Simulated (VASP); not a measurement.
Method: LDA (Ceperley-Alder, Perdew-Zunger), VASP's LDA PAW potentials (set 64) (plane waves; VASP).

VASP input:

### KPOINTS
```
k-points along high-symmetry lines
9
Line-mode
Reciprocal
  0.000000   0.000000   0.000000 ! GAMMA
  0.000000   0.500000   0.000000 ! Z

  0.000000   0.500000   0.000000 ! Z
  0.000000   0.500000   0.500000 ! D

  0.000000   0.500000   0.500000 ! D
  0.000000   0.000000   0.500000 ! B

  0.000000   0.000000   0.500000 ! B
  0.000000   0.000000   0.000000 ! GAMMA

  0.000000   0.000000   0.000000 ! GAMMA
 -0.500000   0.000000   0.500000 ! A

 -0.500000   0.000000   0.500000 ! A
 -0.500000   0.500000   0.500000 ! E

 -0.500000   0.500000   0.500000 ! E
  0.000000   0.500000   0.000000 ! Z

  0.000000   0.500000   0.000000 ! Z
 -0.500000   0.500000   0.000000 ! C_2

 -0.500000   0.500000   0.000000 ! C_2
 -0.500000   0.000000   0.000000 ! Y_2

 -0.500000   0.000000   0.000000 ! Y_2
  0.000000   0.000000   0.000000 ! GAMMA
```

INCAR:
```
# general
SYSTEM  = WO3
PREC    = Accurate
ENCUT   = 520
LREAL   = Auto
LASPH   = T
ICHARG  = 11

# electronic loop
EDIFF   = 1E-7
NELM    = 100
ALGO    = Normal
LMAXMIX = 6

# smearing
ISMEAR  = 0
SIGMA   = 0.05

# output
LWAVE   = F
LCHARG  = F
LORBIT  = 11
```

File POSCAR:
```
WO3
1
    5.2802022099     0.0000000000     0.0001697535
    0.0000000000     5.1895383195     0.0000000000
   -0.2004243469     0.0000000000     7.5829648553
W O
4 12
Direct
  0.7464023318   0.2660125014   0.7201509392
  0.2535976682   0.7339874986   0.2798490608
  0.2535976682   0.7660125014   0.7798490608
  0.7464023318   0.2339874986   0.2201509392
  0.4593599838   0.0337339996   0.2167399441
  0.5406400162   0.9662660004   0.7832600559
  0.5406400162   0.5337339996   0.2832600559
  0.4593599838   0.4662660004   0.7167399441
  0.2516292856   0.6843004320   0.0081527935
  0.7483707144   0.3156995680   0.9918472065
  0.7483707144   0.1843004320   0.4918472065
  0.2516292856   0.8156995680   0.5081527935
  0.0330068256   0.0382304564   0.7833781149
  0.9669931744   0.9617695436   0.2166218851
  0.9669931744   0.5382304564   0.7166218851
  0.0330068256   0.4617695436   0.2833781149
```

POTCAR, in this order: W_sv O (LDA.64 set). Program: vasp_std. Read from the step before: CHGCAR.

What VASP printed:

OUTCAR:
```
 ion  position               nearest neighbor table
   1  0.746  0.266  0.720-  11 1.78  15 1.83   8 1.84   6 1.96  13 1.97  10 2.08
   2  0.254  0.734  0.280-  12 1.78  16 1.83   7 1.84   5 1.96  14 1.97   9 2.08
   3  0.254  0.766  0.780-   9 1.78  13 1.83   6 1.84   8 1.96  15 1.97  12 2.08
   4  0.746  0.234  0.220-  10 1.78  14 1.83   5 1.84   7 1.96  16 1.97  11 2.08
   5  0.459  0.034  0.217-   4 1.84   2 1.96
   6  0.541  0.966  0.783-   3 1.84   1 1.96
   7  0.541  0.534  0.283-   2 1.84   4 1.96
   8  0.459  0.466  0.717-   1 1.84   3 1.96
   9  0.252  0.684  0.008-   3 1.78   2 2.08
  10  0.748  0.316  0.992-   4 1.78   1 2.08
  11  0.748  0.184  0.492-   1 1.78   4 2.08
  12  0.252  0.816  0.508-   2 1.78   3 2.08
  13  0.033  0.038  0.783-   3 1.83   1 1.97
  14  0.967  0.962  0.217-   4 1.83   2 1.97
  15  0.967  0.538  0.717-   1 1.83   3 1.97
  16  0.033  0.462  0.283-   2 1.83   4 1.97
  LATTYP: Found a simple monoclinic cell.
 ALAT       =     5.2802022126
 B/A-ratio  =     0.9828294657
 C/A-ratio  =     1.4366141262
 COS(beta)  =    -0.0263895033
 Subroutine PRICEL returns:
 Original cell was already a primitive cell.
 Subroutine GETGRP returns: Found  4 space group operations
...
```

OSZICAR:
```
       N       E                     dE             d eps       ncg     rms          rms(c)
DAV:   1     0.147458402621E+04    0.14746E+04   -0.74569E+04 14392   0.177E+03
DAV:   2    -0.236292105266E+02   -0.14982E+04   -0.14450E+04 15276   0.514E+02
DAV:   3    -0.153952364062E+03   -0.13032E+03   -0.12455E+03 16076   0.149E+02
DAV:   4    -0.158333931581E+03   -0.43816E+01   -0.43285E+01 15692   0.272E+01
DAV:   5    -0.158452114428E+03   -0.11818E+00   -0.11778E+00 15856   0.437E+00
DAV:   6    -0.158455971595E+03   -0.38572E-02   -0.38557E-02 15692   0.776E-01
DAV:   7    -0.158456118813E+03   -0.14722E-03   -0.14721E-03 16328   0.150E-01
DAV:   8    -0.158456123701E+03   -0.48873E-05   -0.48871E-05 15764   0.281E-02
DAV:   9    -0.158456123947E+03   -0.24629E-06   -0.24633E-06 13812   0.597E-03
DAV:  10    -0.158456123959E+03   -0.12089E-07   -0.12062E-07  9816   0.140E-03
   1 F= -.15845612E+03 E0= -.15845612E+03  d E =-.745965E-11
```

**OUTCAR**
```
 val. band max:        1.6089100261   @ k =   0.0000   0.0000   0.0000

 cond. band min:       3.1926861079   @ k =   0.0000   0.0000   0.0625



 k-point     1 :       0.0000    0.0000    0.0000
  band No.  band energies     occupation
      1     -72.2896      2.00000
      2     -72.2889      2.00000
      3     -72.2877      2.00000
      4     -72.2870      2.00000
      5     -36.9101      2.00000
      6     -36.8954      2.00000
      7     -36.8832      2.00000
      8     -36.8822      2.00000
      9     -36.8775      2.00000
     10     -36.8678      2.00000
     11     -36.8275      2.00000
     12     -36.8162      2.00000
     13     -36.7913      2.00000
     14     -36.7892      2.00000
     15     -36.7884      2.00000
     16     -36.7798      2.00000
     17     -16.3805      2.00000
     18     -16.0483      2.00000
     19     -15.5588      2.00000
     20     -15.4787      2.00000
     21     -15.4428      2.00000
     22     -15.3760      2.00000
     23     -14.3613      2.00000
     24     -14.2027      2.00000
     25     -14.2022      2.00000
     26     -14.1868      2.00000
     27     -14.1714      2.00000
     28     -14.1507      2.00000
     29      -5.1153      2.00000
     30      -5.1021      2.00000
     31      -5.0289      2.00000
     32      -4.8112      2.00000
     33      -4.8088      2.00000
     34      -4.4940      2.00000
     35      -3.8823      2.00000
     36      -3.7277      2.00000
     37      -3.7272      2.00000
     38      -3.7120      2.00000
     39      -2.0895      2.00000
     40      -2.0740      2.00000
     41      -1.5951      2.00000
     42      -1.4527      2.00000
     43      -1.0631      2.00000
     44      -0.9715      2.00000
     45      -0.9618      2.00000
     46      -0.9143      2.00000
     47      -0.8561      2.00000
     48      -0.7424      2.00000
     49      -0.5850      2.00000
     50      -0.4283      2.00000
     51      -0.2365      2.00000
     52       0.1574      2.00000
...
```

The density is held fixed in this step, so its total energy and stress have no physical meaning. Unless said otherwise, spin-orbit coupling is left out, though it shifts the bands of the heavy elements here.

The structure comes from a computed database's WO3 entry (P2_1/c); how it stands against other phases isn't given here. It was relaxed first.
